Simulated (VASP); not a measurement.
OSZICAR of a VASP run on YN (rock salt):

### OSZICAR
```
       N       E                     dE             d eps       ncg     rms          rms(c)
DAV:   1     0.575655044744E+02    0.57566E+02   -0.87450E+03   840   0.134E+03
DAV:   2    -0.149751726214E+02   -0.72541E+02   -0.66757E+02  1088   0.250E+02
DAV:   3    -0.183813356795E+02   -0.34062E+01   -0.33786E+01  1120   0.481E+01
DAV:   4    -0.184873707544E+02   -0.10604E+00   -0.10600E+00  1060   0.793E+00
DAV:   5    -0.184891719549E+02   -0.18012E-02   -0.18011E-02  1080   0.913E-01    0.309E+01
DAV:   6    -0.151699914987E+02    0.33192E+01   -0.17215E+01   996   0.295E+01    0.318E+01
DAV:   7    -0.149920360141E+02    0.17796E+00   -0.12979E+00  1032   0.866E+00    0.235E+01
DAV:   8    -0.149763993855E+02    0.15637E-01   -0.28794E-01  1040   0.512E+00    0.808E+00
DAV:   9    -0.149644787138E+02    0.11921E-01   -0.43584E-02  1032   0.180E+00    0.750E-01
DAV:  10    -0.149646290528E+02   -0.15034E-03   -0.58759E-04  1064   0.252E-01    0.609E-01
DAV:  11    -0.149648304860E+02   -0.20143E-03   -0.65654E-04   964   0.286E-01    0.773E-02
DAV:  12    -0.149648302483E+02    0.23772E-06   -0.68301E-05  1028   0.739E-02    0.101E-01
DAV:  13    -0.149648295640E+02    0.68425E-06   -0.48750E-06  1124   0.191E-02    0.243E-02
DAV:  14    -0.149648293989E+02    0.16517E-06   -0.49468E-07   996   0.693E-03    0.113E-02
DAV:  15    -0.149648292017E+02    0.19719E-06   -0.23852E-07   896   0.508E-03    0.836E-04
DAV:  16    -0.149648291896E+02    0.12034E-07   -0.55479E-09   452   0.791E-04
   1 F= -.14964829E+02 E0= -.14964829E+02  d E =-.978023E-06
```

### Question
Which electronic solver shows in the log?

### Answer
It is blocked Davidson (ALGO = Normal, or the opening steps of other solvers). The INCAR had ALGO = Normal.

### Question
Can the final energy be trusted as converged?

### Answer
The calculation finished and met its thresholds. It stopped with EDIFF = 1E-7, NELM = 100 (vdW-DF-cx, plane waves, VASP's PBE PAW potentials (set 64)).

The compound is YN in the rock salt structure. This cell is one point of a volume scan, at 1.03 of the reference volume.
